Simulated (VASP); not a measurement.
A run of VASP 6.6.1:

Contents of INCAR:

```
PREC     = Accurate       # precision mode
ENCUT    = 520            # plane-wave cutoff, eV
EDIFF    = 1E-7           # SCF threshold, eV
ISMEAR   = 0              # smearing method
SIGMA    = 0.05           # smearing width, eV
LREAL    = F              # projectors in reciprocal space
LASPH    = T              # aspherical terms in the spheres
NELM     = 100            # most SCF steps
ALGO     = Fast           # electronic algorithm
ISIF     = 2              # what is computed and relaxed
LWAVE    = F              # write WAVECAR
LCHARG   = T              # write CHGCAR
LDIPOL   = T            
IDIPOL   = 3            
DIPOL    = 0.5 0.5 0.353
GGA      = PE             # functional
IVDW     = 12             # dispersion correction
LELF     = T              # ELF
LVHAR    = T            
LVACPOTAV= T            
NBANDS   = 24             # bands
```

File KPOINTS:

```
regular mesh
0
Gamma
  9 9 1
```

POSCAR

```
TePtCSeO
1.0
    3.8468048612      0.0000000000      0.0000000000
   -1.9234024306      3.3314307332      0.0000000000
    0.0000000000      0.0000000000     21.2824599804
Pt Se Te O C
1 1 1 1 1
Direct
    0.0000000000      0.0000000000      0.2550918819
    0.3333333333      0.6666666667      0.3163384302
    0.6666666667      0.3333333333      0.1879481979
    0.3333333333      1.0000000000      0.4760943984
    0.3333333333      1.0000000000      0.5301295053
```

Potentials or basis: VASP PAW PBE potentials, release 64 (Pt, Se, Te, O, C).

The run is started by

```console
$ cat potpaw_PBE.64/Pt/POTCAR potpaw_PBE.64/Se/POTCAR potpaw_PBE.64/Te/POTCAR potpaw_PBE.64/O/POTCAR potpaw_PBE.64/C/POTCAR > POTCAR
$ mpirun -np 1 vasp_std > vasp.out
```

Hardware: 1 thread of Intel(R) Xeon(R) Platinum 8488C (Sapphire Rapids), with other jobs on the host.

Task: How long does it take, and how much memory?

Result: Wall time 7.5 min on 1 thread of Intel(R) Xeon(R) Platinum 8488C (Sapphire Rapids) (shared host), peak memory 0.62 GiB. Counts: scf iterations 24, k points 41.
